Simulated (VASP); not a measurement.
Level of theory: optB86b-vdW, VASP's PBE PAW potentials (set 64) (plane waves; VASP).

A VASP calculation is set up with these files.

KPOINTS:
```
Automatic mesh
0
Gamma
7 7 10
0 0 0
```

INCAR:
```
AGGAC  =  0.0
ALGO  =  Normal
EDIFF  =  1E-7
EDIFFG  =  -0.01
ENCUT  =  520
GGA  =  MK
IBRION  =  2
ISIF  =  4
ISMEAR  =  1
LASPH  =  .TRUE.
LCHARG  =  .FALSE.
LMAXMIX  =  6
LREAL  =  .FALSE.
LUSE_VDW  =  .TRUE.
LWAVE  =  .FALSE.
NELM  =  100
NSW  =  30
PARAM1  =  0.1234
PARAM2  =  1.0
PREC  =  Accurate
SIGMA  =  0.1
SYSTEM  =  IrO2
```

**POSCAR**
```
IrO2
1
    4.4657394869     0.0000000000     0.0000000000
    0.0000000000     4.4657394869     0.0000000000
    0.0000000000     0.0000000000     3.1555231281
Ir O
2 4
Direct
  0.0000000000   0.0000000000   0.0000000000
  0.5000000000   0.5000000000   0.5000000000
  0.3087027517   0.3087027517   0.0000000000
  0.8087027517   0.1912972483   0.5000000000
  0.1912972483   0.8087027517   0.5000000000
  0.6912972483   0.6912972483   0.0000000000
```

POTCAR, in this order: Ir O (PBE.64 set). Program: vasp_std.

What will the output report for the number of irreducible k-points (NKPTS), largest plane-wave count, number of space-group operations, FFT grid (NGX, NGY, NGZ)?

```json
{
  "number of irreducible k-points (NKPTS)": "60",
  "largest_plane_wave_count": "1728",
  "number_of_space_group_operations": "16",
  "FFT grid (NGX, NGY, NGZ)": "36 × 36 × 24"
}
```

The compound is IrO2 in the rutile structure. This cell is one point of a volume scan, at 0.97 of the reference volume. Symmetry was kept, so distortions that lower it aren't found.
